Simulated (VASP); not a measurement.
Level of theory: LDA (Ceperley-Alder, Perdew-Zunger), VASP's LDA PAW potentials (set 64) (plane waves; VASP 6.6.1).

VASP ran on this input.

KPOINTS:
```
K-points
0
gamma
  6 8 8
0 0 0
```

INCAR:
```
SYSTEM = Ge
PREC = Accurate; ENCUT = 500; LREAL = F
LASPH = T
EDIFF = 1E-6; NELM = 100; ALGO = Normal
LMAXMIX = 4
ISMEAR = 1; SIGMA = 0.1
IBRION = 2; NSW = 30; ISIF = 3
EDIFFG = -0.01
LWAVE = F; LCHARG = F
LATTICE_CONSTRAINTS = .FALSE. .FALSE. .TRUE.
```

POSCAR:
```
Ge
1
    5.5562291511     0.0000000000     0.0000000000
    0.0000000000     3.9767877979     0.0000000000
    0.0000000000     0.0000000000     3.9928317077
Ge
4
Direct
  0.0003192769   0.0000000000   1.0000000000
  0.2496807231   0.0000000000   0.5000000000
  0.5003192769   0.5000000000   0.5000000000
  0.7496807231   0.5000000000   1.0000000000
```

POTCAR, in this order: Ge_d (LDA.64 set). Program: vasp_std.

Output

**OSZICAR**
```
       N       E                     dE             d eps       ncg     rms          rms(c)
DAV:   1     0.483964529615E+03    0.48396E+03   -0.28483E+04  7370   0.455E+03
DAV:   2     0.608529306749E+02   -0.42311E+03   -0.41717E+03  6624   0.820E+02
DAV:   3    -0.171211681452E+02   -0.77974E+02   -0.76993E+02  7415   0.213E+02
DAV:   4    -0.210616168507E+02   -0.39404E+01   -0.39322E+01  7440   0.574E+01
DAV:   5    -0.211422573638E+02   -0.80641E-01   -0.80565E-01  7690   0.901E+00    0.484E+00
DAV:   6    -0.208958945003E+02    0.24636E+00   -0.11975E-01  7614   0.237E+00    0.278E+00
DAV:   7    -0.207699200754E+02    0.12597E+00   -0.20569E-01  6982   0.253E+00    0.191E-01
DAV:   8    -0.207715787579E+02   -0.16587E-02   -0.13891E-02  7889   0.105E+00    0.871E-02
DAV:   9    -0.207717060121E+02   -0.12725E-03   -0.24667E-04  7963   0.103E-01    0.228E-02
DAV:  10    -0.207716984457E+02    0.75663E-05   -0.18463E-05  8190   0.584E-02    0.130E-02
DAV:  11    -0.207716982233E+02    0.22239E-06   -0.27680E-06  5584   0.190E-02
   1 F= -.20771698E+02 E0= -.20771685E+02  d E =-.207717E+02
       N       E                     dE             d eps       ncg     rms          rms(c)
DAV:   1    -0.207722269324E+02   -0.52849E-03   -0.97125E-03  8235   0.127E+00    0.142E-01
DAV:   2    -0.207718603421E+02    0.36659E-03   -0.11412E-03  7936   0.564E-01    0.797E-02
DAV:   3    -0.207716804069E+02    0.17994E-03   -0.38706E-04  8803   0.285E-01    0.146E-02
DAV:   4    -0.207716818613E+02   -0.14544E-05   -0.10387E-04  7343   0.130E-01    0.831E-03
DAV:   5    -0.207716808954E+02    0.96593E-06   -0.40204E-06  6705   0.265E-02
   2 F= -.20771681E+02 E0= -.20771667E+02  d E =0.173279E-04
       N       E                     dE             d eps       ncg     rms          rms(c)
DAV:   1    -0.207719035056E+02   -0.22164E-03   -0.36063E-03  8237   0.771E-01    0.872E-02
DAV:   2    -0.207717666036E+02    0.13690E-03   -0.42093E-04  7919   0.344E-01    0.487E-02
DAV:   3    -0.207716998239E+02    0.66780E-04   -0.14394E-04  8804   0.174E-01    0.889E-03
DAV:   4    -0.207717003400E+02   -0.51615E-06   -0.38516E-05  7309   0.791E-02    0.502E-03
DAV:   5    -0.207716999709E+02    0.36909E-06   -0.13142E-06  3940   0.160E-02
   3 F= -.20771700E+02 E0= -.20771686E+02  d E =-.174756E-05
```

### OUTCAR
```
------------------------ aborting loop because EDIFF is reached ----------------------------------------
  FORCE on cell =-STRESS in cart. coord.  units (eV):
  Direction    XX          YY          ZZ          XY          YZ          ZX
  --------------------------------------------------------------------------------------
  Total        0.6334219      0.2915514      0.0066115      0.0000000      0.0000000      0.0000000
  in kB       11.4994660      5.2929732      0.1200281      0.0000000      0.0000000      0.0000000
  external PRESSURE =       5.6374891 kB  Pullay stress =       0.0000000 kB
  volume of cell :       88.25
      direct lattice vectors                 reciprocal lattice vectors
     5.556229151  0.000000000  0.000000000     0.179978178  0.000000000  0.000000000
     0.000000000  3.976787798  0.000000000     0.000000000  0.251459231  0.000000000
     0.000000000  0.000000000  3.994049527     0.000000000  0.000000000  0.250372459
 POSITION                                       TOTAL-FORCE (eV/Angst)
 -----------------------------------------------------------------------------------
      0.00170      0.00000      0.00000        -0.000783      0.000000      0.000000
      1.38736      0.00000      1.99702         0.000783      0.000000      0.000000
      2.77981      1.98839      1.99702        -0.000783      0.000000      0.000000
      4.16548      1.98839      0.00000         0.000783     -0.000000      0.000000
 -----------------------------------------------------------------------------------
    total drift:                                0.000000      0.000000     -0.000000
  FREE ENERGIE OF THE ION-ELECTRON SYSTEM (eV)
  ---------------------------------------------------
  free  energy   TOTEN  =       -20.7716999709 eV

  energy  without entropy=      -20.7716588617  energy(sigma->0) =      -20.77168627

 reached required accuracy - stopping structural energy minimisation
```
(Selected blocks of OUTCAR.)

### CONTCAR
```
Ge
   1.00000000000000
     5.5562291511000002    0.0000000000000000    0.0000000000000000
     0.0000000000000000    3.9767877979000001    0.0000000000000000
     0.0000000000000000    0.0000000000000000    3.9940495265916001
  Ge
     4
Direct
     0.0003050753389370    0.0000000000000000    0.0000000000000000
     0.2496949246610630    0.0000000000000000    0.5000000000000000
     0.5003050753389370    0.5000000000000000    0.5000000000000000
     0.7496949246610630    0.5000000000000000    0.0000000000000000
```

The compound is Ge in the diamond structure. This bulk cell, without vacuum, stands for a (110) film: a is held at a strain of -1 % and b at 0 %, while c relaxes. The strains are counted from a reference cell that wasn't exactly cubic, so against an ideal cubic cell they differ slightly. Symmetry was kept, so distortions that lower it aren't found.
